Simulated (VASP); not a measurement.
Write the native input for VASP 6.6.1 that does the following.

- Task: single point
- Functional: PBE
- Potentials or basis: VASP PAW PBE potentials, release 64 (I, Be, Zn, Al, Se)
- Cutoff: 520 eV
- k mesh: 3 × 3 × 2
- Occupations: fermi-dirac, width 0.05 eV
- Spin: no spin polarisation
- Dipole correction: no
- Further INCAR settings: ALGO = Fast; EDIFF = 1e-06; NBANDS = 49

The structure of Be2Al2ZnSe4I4 (an interface model) lies in POSCAR:

```
Be2Al2ZnSe4I4
1.0
   -7.0110440000     -0.0298580000      0.0462590000
   -2.4309370000      5.3826490000     -0.0034190000
    0.0699710000      0.0390380000    -10.6590620000
I Be Zn Al Se
4 2 1 2 4
Direct
    0.7330401041      0.9956100519      0.8555935514
    0.1456384233      0.2485539515      0.9227878853
    0.3524073145      0.7535184794      0.6936750842
    0.9818264787      0.3246531638      0.5742954982
    0.0748538779      0.9504243956      0.8374420905
    0.0767636734      0.8852165479      0.5518736504
    0.5746885431      0.2358979418      0.1221176856
    0.1741681782      0.9310885699      0.1876979845
    0.8228115098      0.6302656510      0.3366650423
    0.1471655218      0.6777235924      0.3787041104
    0.5237705251      0.9830322161      0.3183402173
    0.8844434744      0.3012169441      0.1963889140
    0.3314691340      0.6261403587      0.0550292002
```

The cell was built by a generator and needn't be a form met in nature.

These files were run (other wordings do the same):

INCAR

```
  ALGO = Fast
  EDIFF = 1E-6
  ENCUT = 520
  GGA = PE
  ISIF = 2
  ISMEAR = -1
  LASPH = True
  LCHARG = False
  LREAL = False
  LWAVE = False
  NBANDS = 49
  NELM = 100
  PREC = Accurate
  SIGMA = 0.05
```

KPOINTS

```
k-points
0
Gamma
  3 3 2
```

Potentials or basis: VASP PAW PBE potentials, release 64 (I, Be, Zn, Al, Se).

Command:

```bash
$ cat potpaw_PBE.64/I/POTCAR potpaw_PBE.64/Be/POTCAR potpaw_PBE.64/Zn/POTCAR potpaw_PBE.64/Al/POTCAR potpaw_PBE.64/Se/POTCAR > POTCAR
$ mpirun -np 1 vasp_std > vasp.out
```

Results of the run:

The pressure is 1.8 GPa. The largest force is 2.257 eV/Å. The band gap on the k mesh is 1.32 eV, indirect (least direct gap 1.47 eV).

Caveat: spin-orbit coupling is left out, which moves the levels of the heavy elements.

Run time: 2.8 min on 1 thread of Intel(R) Xeon(R) 6975P-C (Granite Rapids) (shared host), peak memory 0.61 GiB.
